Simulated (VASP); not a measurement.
Input:

```
CELL_PARAMETERS angstrom
      0.00000     3.25665     3.25665
      3.25665     0.00000     3.25665
      3.25665     3.25665     0.00000
ATOMIC_POSITIONS crystal
  Na 0.00000 0.00000 0.00000
  I  0.50000 0.50000 0.50000
```

All values below come from PBE GGA, VASP's PBE PAW potentials (set 64) (plane waves; VASP). Numerical set-up: 480 eV cut-off, 6×6×6 Γ-centred mesh, Gaussian smearing of 0.050 eV, potentials Na_pv I.

Unless said otherwise, spin-orbit coupling is left out, though it shifts the bands of the heavy elements here.

Each row applies one change to this cell, which was relaxed at other settings and keeps the small stress of the first row; at a fixed cut-off the stress holds a Pulay part, so it need not integrate to ΔE exactly. Stress is in GPa, positive when the cell is compressed; gaps are those on the k-mesh, and 0.00 means metallic.

```
change                                    ΔE (meV/atom)    σxx    σyy    σzz  largest shear component, with its sign (GPa)  gap (eV)
----------------------------------------  -------------  -----  -----  -----  --------------------------------------------  --------
none                                                0.0   0.10   0.10   0.10                                          0.00      3.59
biaxial strain of -3.0 % in the xz plane           10.3   1.56   0.62   1.56                                          0.00      3.74
uniaxial strain of -1.0 % along z                   0.6   0.18   0.18   0.43                                          0.00      3.61
isotropic strain of +1.0 %                          0.6  -0.34  -0.34  -0.34                                          0.00      3.52
isotropic strain of -1.0 %                          2.4   0.61   0.61   0.61                                          0.00      3.67
biaxial strain of -4.0 % in the xz plane           18.2   2.20   0.81   2.20                                          0.00      3.80
uniaxial strain of +4.0 % along x                   3.3  -0.84  -0.19  -0.19                                          0.00      3.47
```

Failed runs are left out, and for metals the shear rows, which the mesh's noise covers.

The compound is NaI in the rock salt structure.
